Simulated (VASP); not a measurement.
Write the native input for VASP 6.6.1 that does the following.

```yaml
Task: single point
Functional: r2SCAN
Potentials_or_basis: VASP PAW PBE potentials, release 64 (Ru_pv, Cl)
Cutoff: 520 eV
k_mesh: 6 × 6 × 4
Occupations: gaussian, width 0.05 eV
Spin: collinear spin, ferromagnetic start
Starting_moments: "[1.0, 0.0, 0.0] μB"
Fixed_moment: 1 μB
Further_INCAR_settings: ALGO = Normal; EDIFF = 1e-06; NBANDS = 25
```

The structure of RuCl2 lies in POSCAR:

```
RuCl2
1.0
    3.1354005500     -1.9220629100      0.0000000000
    3.1354005500      1.9220629100      0.0000000000
   -0.0030868400      0.0000000000      4.4215722700
Ru Cl
1 2
Direct
    0.0000000000      0.0000000000      0.0000000000
    0.6879000000      0.6879000000      0.2889000000
    0.3121000000      0.3121000000      0.7111000000
```

The cell comes from a database or a generator and needn't be the stable form of this composition.

These files were run (other wordings do the same):

INCAR

```
SYSTEM = RuCl2
ALGO     = Normal         ! electronic algorithm
EDIFF    = 1E-6           ! SCF threshold, eV
ENCUT    = 520            ! plane-wave cutoff, eV
ISIF     = 2              ! what is computed and relaxed
ISMEAR   = 0              ! smearing method
ISPIN    = 2              ! spin polarisation
LASPH    = .True.         ! aspherical terms in the spheres
LCHARG   = .False.        ! write CHGCAR
LMAXMIX  = 4              ! l up to which the mixer works
LMIXTAU  = .True.       
LORBIT   = 11             ! projections on sites
LREAL    = .False.        ! projectors in reciprocal space
LWAVE    = .False.        ! write WAVECAR
MAGMOM   = 1 0 0          ! initial moments
METAGGA  = R2SCAN         ! meta-GGA
NBANDS   = 25             ! bands
NELM     = 60             ! most SCF steps
NUPDOWN  = 1              ! fixed moment
PREC     = Accurate       ! precision mode
SIGMA    = 0.05           ! smearing width, eV
```

KPOINTS

```
k-points
0
Gamma
  6 6 4
  0 0 0
```

Potentials or basis: VASP PAW PBE potentials, release 64 (Ru_pv, Cl).

Command:

```sh
$ cat potpaw_PBE.64/Ru_pv/POTCAR potpaw_PBE.64/Cl/POTCAR > POTCAR
$ mpirun -np 1 vasp_std > vasp.out
```

It gave:

```json
{
  "Pressure": "2.4 GPa",
  "Largest force": "2.138 eV/Å",
  "Net moment": "1.00 μB per cell",
  "Site moments": "Ru +0.89; Cl +0.02 μB",
  "Valence electrons inside the program's atomic spheres": "Ru 12.38; Cl 5.12"
}
```

Caveat: the PAW data sets were made with another functional, which shifts forces and pressure a little; the total moment is fixed, so each spin has its own Fermi level.

Run time: 5.5 min on 1 thread of Intel(R) Xeon(R) Platinum 8375C CPU @ 2.90GHz (Ice Lake), on a shared host, peak memory 0.26 GiB.
